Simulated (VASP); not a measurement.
# BIr (Fm-3m) in VASP: further runs

BIr is run at these levels: PBE; tasks: single point, relaxation of cell and atoms.

Program: VASP 6.6.1. These are calculated values, not measurements. Logs are shortened: lines on timing, memory, paths and dates and some standing lists are left out, and cuts for length are marked.

**1. The cell of the first run**

The structure is cubic, space group Fm-3m (No. 225). Conventional cell: a = 4.141 Å, b = 4.141 Å, c = 4.141 Å, α = 90.00°, β = 90.00°, γ = 90.00°. B (site symmetry m-3m) has 6 Ir at 2.07 Å within 2.7 Å. Ir (site symmetry m-3m) has 6 B at 2.07 Å within 2.7 Å.

The cell was built from a structure type or drawn by symmetry, and may not be a known phase.

**2. Single point, PBE**

INCAR reads:

```
SYSTEM = BIr
ALGO     = Normal         ! electronic algorithm
EDIFF    = 1E-6           ! SCF threshold, eV
ENCUT    = 500            ! plane-wave cutoff, eV
GGA      = PE             ! functional
GGA_COMPAT= .False.      
ISIF     = 2              ! what is computed and relaxed
ISMEAR   = 0              ! smearing method
LASPH    = .True.         ! aspherical terms in the spheres
LCHARG   = .True.         ! write CHGCAR
LELF     = .True.         ! ELF
LREAL    = .False.        ! projectors in reciprocal space
LVHAR    = .True.       
LWAVE    = .False.        ! write WAVECAR
NBANDS   = 13             ! bands
NELM     = 120            ! most SCF steps
PREC     = Accurate       ! precision mode
SIGMA    = 0.1            ! smearing width, eV
```

KPOINTS reads:

```
k-points
0
Gamma
  8 8 8
  0 0 0
```

POSCAR reads:

```
BIr
1.0
    0.0000000000      2.0706715300      2.0706715300
    2.0706715300      0.0000000000      2.0706715300
    2.0706715300      2.0706715300      0.0000000000
B Ir
1 1
Direct
    0.5000000000      0.5000000000      0.5000000000
    0.0000000000      0.0000000000      0.0000000000
```

Potentials or basis: VASP PAW PBE potentials, release 64 (B, Ir).

Launch:

```console
$ cat potpaw_PBE.64/B/POTCAR potpaw_PBE.64/Ir/POTCAR > POTCAR
$ mpirun -np 1 vasp_std > vasp.out
```

OUTCAR:

```text
SYSTEM = BIr
   EDIFF = 1E-6
   ENCUT = 500
   GGA = PE
   ISIF = 2
   ISMEAR = 0
   LASPH = .True.
   LREAL = .False.
   NELM = 120
   PREC = Accurate

 ion  position               nearest neighbor table
   1  0.500  0.500  0.500-   2 2.07   2 2.07   2 2.07   2 2.07   2 2.07   2 2.07
   2  0.000  0.000  0.000-   1 2.07   1 2.07   1 2.07   1 2.07   1 2.07   1 2.07

  LATTYP: Found a face centered cubic cell.
 ALAT       =     4.1413430600

  Lattice vectors:

 A1 = (   0.0000000000,   2.0706715300,   2.0706715300)
 A2 = (   2.0706715300,   0.0000000000,   2.0706715300)
 A3 = (   2.0706715300,   2.0706715300,   0.0000000000)

Analysis of symmetry for initial positions (statically):
=====================================================================
 Subroutine PRICEL returns:
 Original cell was already a primitive cell.

 Routine SETGRP: Setting up the symmetry group for a
 face centered cubic supercell.

 Subroutine GETGRP returns: Found 48 space group operations
 (whereof 48 operations were pure point group operations)
 out of a pool of 48 trial point group operations.

The static configuration has the point symmetry O_h .

Analysis of symmetry for dynamics (positions and initial velocities):
=====================================================================
 Subroutine PRICEL returns:
 Original cell was already a primitive cell.

 Routine SETGRP: Setting up the symmetry group for a
 face centered cubic supercell.

 Subroutine GETGRP returns: Found 48 space group operations
 (whereof 48 operations were pure point group operations)
 out of a pool of 48 trial point group operations.

The dynamic configuration has the point symmetry O_h .

 Subroutine INISYM returns: Found 48 space group operations
 (whereof 48 operations are pure point group operations),
 and found     1 'primitive' translations

----------------------------------------------------------------------------------------

                                     Primitive cell

  volume of cell :      17.7568

  direct lattice vectors                    reciprocal lattice vectors
     0.000000000  2.070671530  2.070671530    -0.241467559  0.241467559  0.241467559
     2.070671530  0.000000000  2.070671530     0.241467559 -0.241467559  0.241467559
     2.070671530  2.070671530  0.000000000     0.241467559  0.241467559 -0.241467559

  length of vectors
     2.928371761  2.928371761  2.928371761     0.418234081  0.418234081  0.418234081

  position of ions in fractional coordinates (direct lattice)
     0.500000000  0.500000000  0.500000000
     0.000000000  0.000000000  0.000000000

  ion indices of the primitive-cell ions
   primitive index   ion index
                 1           1
                 2           2

----------------------------------------------------------------------------------------

 KPOINTS: k-points

Automatic generation of k-mesh.
 Grid dimensions read from file:
 generate k-points for:    8    8    8

 Generating k-lattice:

  Cartesian coordinates                     Fractional coordinates (reciprocal lattice)
    -0.030183445  0.030183445  0.030183445     0.125000000  0.000000000  0.000000000
     0.030183445 -0.030183445  0.030183445     0.000000000  0.125000000  0.000000000
     0.030183445  0.030183445 -0.030183445     0.000000000  0.000000000  0.125000000

  Length of vectors
     0.052279260  0.052279260  0.052279260

  Shift w.r.t. Gamma in fractional coordinates (k-lattice)
     0.000000000  0.000000000  0.000000000

 Subroutine IBZKPT returns following result:
 ===========================================

 Found     29 irreducible k-points:

 Following reciprocal coordinates:
            Coordinates               Weight
  0.000000  0.000000  0.000000      1.000000
  0.125000  0.000000  0.000000      8.000000
  0.250000  0.000000  0.000000      8.000000
  0.375000  0.000000  0.000000      8.000000
  0.500000  0.000000  0.000000      4.000000
  0.125000  0.125000  0.000000      6.000000
[... 16 lines left out ...]
  0.500000  0.250000  0.125000     48.000000
 -0.375000  0.250000  0.125000     24.000000
 [... further k-points ...]
   k-points           NKPTS =     29   k-points in BZ     NKDIM =     29   number of bands    NBANDS=     13
   number of dos      NEDOS =    301   number of ions     NIONS =      2
   total plane-waves  NPLWV =  13824
   dimension x,y,z NGX =    24 NGY =   24 NGZ =   24
   dimension x,y,z NGXF=    48 NGYF=   48 NGZF=   48
   ions per type =               1   1
   NGX,Y,Z   is equivalent  to a cutoff of  13.62, 13.62, 13.62 a.u.
   NGXF,Y,Z  is equivalent  to a cutoff of  27.25, 27.25, 27.25 a.u.
 SYSTEM =  BIr
   PREC   = accura    normal or accurate (medium, high low for compatibility)
   ISTART =      0    job   : 0-new  1-cont  2-samecut
   ICHARG =      2    charge: 1-file 2-atom 10-const
   ISPIN  =      1    spin polarized calculation?
   LNONCOLLINEAR =      F non collinear calculations
   LSORBIT =      F    spin-orbit coupling
   LASPH  =      T    aspherical Exc in radial PAW
   ENCUT  =  500.0 eV  36.75 Ry    6.06 a.u.   5.34  5.34  5.34*2*pi/ulx,y,z
   NELM   =    120;   NELMIN=  2; NELMDL= -5     # of ELM steps
   EDIFF  = 0.1E-05   stopping-criterion for ELM
   LREAL  =      F    real-space projection
   EDIFFG = 0.1E-04   stopping-criterion for IOM
   NSW    =      0    number of steps for IOM
   IBRION =     -1    ionic relax: 0-MD 1-quasi-New 2-CG
   NFREE  =      0    steps in history (QN), initial steepest desc. (CG)
   ISIF   =      2    stress and relaxation
   ISYM   =      2    0-nonsym 1-usesym 2-fastsym
   POTIM  = 0.5000    time-step for ionic-motion
   TEBEG  =    0.0;   TEEND  =   0.0 temperature during run
   PSTRESS=    0.0 pullay stress
   NELECT =      12.0000    total number of electrons
   NUPDOWN=      -1.0000    fix difference up-down
   EMIN   =  10.00;   EMAX   =-10.00  energy-range for DOS
   EFERMI =   0.00;   METHOD = LEGACY
   ISMEAR =     0;   SIGMA  =   0.10  broadening in eV -4-tet -1-fermi 0-gaus
   EFERMI_NEDOS =   21; number of points for ismear=-14 and -15
   IALGO  =     38    algorithm
   IMIX   =      4    mixing-type and parameters
     AMIX     =   0.40;   BMIX     =  1.00
     AMIX_MAG =   1.60;   BMIX_MAG =  1.00
  volume/ion in A,a.u.               =       8.88        59.91
  Fermi-wavevector in a.u.,A,eV,Ry     =   1.436638  2.714852 28.081458  2.063929
  Thomas-Fermi vector in A             =   2.555804
   LORBIT       =      0    0 simple, 1 ext, 2 COOP (PROOUT), +10 PAW based schemes
   GGA     = PE    functional components
   LHFCALC =     F    Hartree Fock is set to
   AEXX    =    0.0000 exact exchange contribution
   IVDW    =     0    specifies the selected vdW correction
   LEPSILON=     F    determine dielectric tensor
   LRPA    =     F    only Hartree local field effects (RPA)
 non-spin polarized calculation
 Gauss-broadening in eV      SIGMA  =   0.10
  energy-cutoff  :      500.00
  volume of cell :       17.76
 maximum number of plane-waves:       464
 NGX is ok and might be reduce to    24
   NGX = 11   NGY = 11   NGZ = 11

 number of electron      11.9999999 magnetization

 Free energy of the ion-electron system (eV)
  ---------------------------------------------------
  ext. energy  EPLUGINS =         0.00000000
  ---------------------------------------------------
  free energy    TOTEN  =       -13.89022153 eV

  energy without entropy =      -13.88972735  energy(sigma->0) =      -13.88997444

 E-fermi :  12.2802     XC(G=0): -14.2712

 val. band max:       12.1063547900   @ k =  -0.3750   0.3750   0.1250
 cond. band min:      12.4138837855   @ k =  -0.3750   0.5000   0.1250
 fundamental gap:      0.3075289955
 Fermi energy:        12.2801787750

 k-point     1 :       0.0000    0.0000    0.0000
  band No.  band energies     occupation
      1      -2.9595      2.00000
      2       7.3365      2.00000
      3       7.3365      2.00000
      4       7.3365      2.00000
      5       8.7448      2.00000
      6       8.7448      2.00000
      7      14.3330      0.00000
      8      14.3330      0.00000
      9      14.3330      0.00000
     10      23.5731      0.00000
     11      27.7816      0.00000
     12      36.0835      0.00000
     13      36.0835      0.00000

 k-point     2 :       0.1250    0.0000    0.0000
  band No.  band energies     occupation
      1      -2.4672      2.00000
      2       6.7819      2.00000
      3       7.2753      2.00000
      4       7.2753      2.00000
      5       8.2544      2.00000
      6       8.2544      2.00000
      7      14.2826      0.00000
      8      15.7958      0.00000
      9      15.7958      0.00000
     10      24.3835      0.00000
     11      28.0711      0.00000
     12      33.0941      0.00000
     13      34.1718      0.00000

 k-point     3 :       0.2500    0.0000    0.0000
  band No.  band energies     occupation
      1      -1.1374      2.00000
      2       5.6518      2.00000
      3       6.0872      2.00000
      4       6.0872      2.00000
      5       9.0137      2.00000
      6       9.0137      2.00000
      7      14.0362      0.00000
      8      18.7208      0.00000
      9      18.7208      0.00000
     10      24.1960      0.00000
     11      28.7042      0.00000
     12      30.2589      0.00000
     13      30.2589      0.00000
[... 305 lines left out ...]
 k-point    23 :       0.5000    0.2500    0.1250
  band No.  band energies     occupation
      1       1.3844      2.00000
      2       3.6212      2.00000
      3       5.2702      2.00000
      4       5.8807      2.00000
      5       9.8000      2.00000
      6      11.5163      2.00000
      7      13.9351      0.00000
      8      17.1644      0.00000
      9      21.3416      0.00000
     10      24.2285      0.00000
     11      26.4022      0.00000
     12      27.3424      0.00000
     13      30.8909      0.00000

 k-point    24 :      -0.3750    0.2500    0.1250
  band No.  band energies     occupation
      1       2.5043      2.00000
      2       2.7502      2.00000
      3       5.4503      2.00000
      4       5.5855      2.00000
      5      10.6864      2.00000
      6      11.5276      2.00000
      7      12.8415      0.00000
      8      19.0501      0.00000
      9      19.8280      0.00000
     10      23.1977      0.00000
     11      26.8914      0.00000
     12      29.0208      0.00000
     13      29.1217      0.00000

 [... further k-points ...]

------------------------ aborting loop because EDIFF is reached ----------------------------------------

  FORCE on cell =-STRESS in cart. coord.  units (eV):
  Direction    XX          YY          ZZ          XY          YZ          ZX
  --------------------------------------------------------------------------------------
  -------------------------------------------------------------------------------------
  Total       11.1350153     11.1350153     11.1350153      0.0000000      0.0000000      0.0000000
  in kB     1004.7031585   1004.7031585   1004.7031585      0.0000000      0.0000000      0.0000000
  external PRESSURE =    1004.7031585 kB  Pullay stress =       0.0000000 kB

 VOLUME and BASIS-vectors are now :
 -----------------------------------------------------------------------------
  energy-cutoff  :      500.00
  volume of cell :       17.76
      direct lattice vectors                 reciprocal lattice vectors
     0.000000000  2.070671530  2.070671530    -0.241467559  0.241467559  0.241467559
     2.070671530  0.000000000  2.070671530     0.241467559 -0.241467559  0.241467559
     2.070671530  2.070671530  0.000000000     0.241467559  0.241467559 -0.241467559

 POSITION                                       TOTAL-FORCE (eV/Angst)
 -----------------------------------------------------------------------------------
      2.07067      2.07067      2.07067         0.000000      0.000000     -0.000000
      0.00000      0.00000      0.00000         0.000000      0.000000      0.000000
 -----------------------------------------------------------------------------------
    total drift:                                0.000000     -0.000000     -0.000000

  FREE ENERGIE OF THE ION-ELECTRON SYSTEM (eV)
  ---------------------------------------------------
  free  energy   TOTEN  =       -13.8902215333 eV

  energy  without entropy=      -13.8897273533  energy(sigma->0) =      -13.88997444
```

Run time: 17 s. Hardware: 1 thread of Intel Xeon 8259CL, shared host; peak memory 0.14 GiB.

Results:

| Item | Value |
| --- | --- |
| Free energy | -13.8902 eV |
| Pressure | 100.5 GPa |
| Band gap on the k mesh | zero (bands 6 and 7 overlap by 0.89 eV) |

Caveat: the cell stands under pressure; spin-orbit coupling is left out, which moves the levels of the heavy elements.

(Continued in part 2 of 2.)
